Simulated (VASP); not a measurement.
OSZICAR of a VASP run on Sn (atoms displaced from the space group 227 structure):

File OSZICAR:
```
       N       E                     dE             d eps       ncg     rms          rms(c)
DAV:   1     0.177046426906E+03    0.17705E+03   -0.11597E+04  4042   0.160E+03
DAV:   2     0.837724839251E+01   -0.16867E+03   -0.16669E+03  4050   0.360E+02
DAV:   3    -0.722429798680E+01   -0.15602E+02   -0.15517E+02  4568   0.127E+02
DAV:   4    -0.763554681969E+01   -0.41125E+00   -0.41070E+00  4524   0.226E+01
DAV:   5    -0.764973670840E+01   -0.14190E-01   -0.14190E-01  5418   0.363E+00    0.306E+00
DAV:   6    -0.761347165908E+01    0.36265E-01   -0.22666E-02  4718   0.200E+00    0.181E+00
DAV:   7    -0.759581006876E+01    0.17662E-01   -0.46617E-02  4274   0.233E+00    0.160E-01
DAV:   8    -0.759756081150E+01   -0.17507E-02   -0.47618E-03  4324   0.882E-01    0.545E-02
DAV:   9    -0.759794587775E+01   -0.38507E-03   -0.54869E-04  4998   0.152E-01    0.186E-02
DAV:  10    -0.759795666261E+01   -0.10785E-04   -0.36341E-05  4602   0.586E-02    0.526E-03
DAV:  11    -0.759796066218E+01   -0.39996E-05   -0.77579E-06  3228   0.213E-02    0.179E-03
DAV:  12    -0.759796081346E+01   -0.15128E-06   -0.24821E-07  2726   0.652E-03
   1 F= -.75979608E+01 E0= -.75915769E+01  d E =-.127679E-01
```

Question: Which electronic solver shows in the log?

Answer: It is blocked Davidson (ALGO = Normal, or the opening steps of other solvers). The INCAR had ALGO = Normal.

Question: Can the final energy be trusted as converged?

Answer: The run converged. It stopped with EDIFF = 1E-6, NELM = 100 (PBE GGA, plane waves, VASP's PBE PAW potentials (set 64)).

The structure comes from a computed database's Sn entry; how it stands against other phases isn't given here. The cell was not relaxed at this level, atoms are displaced from their ideal sites.
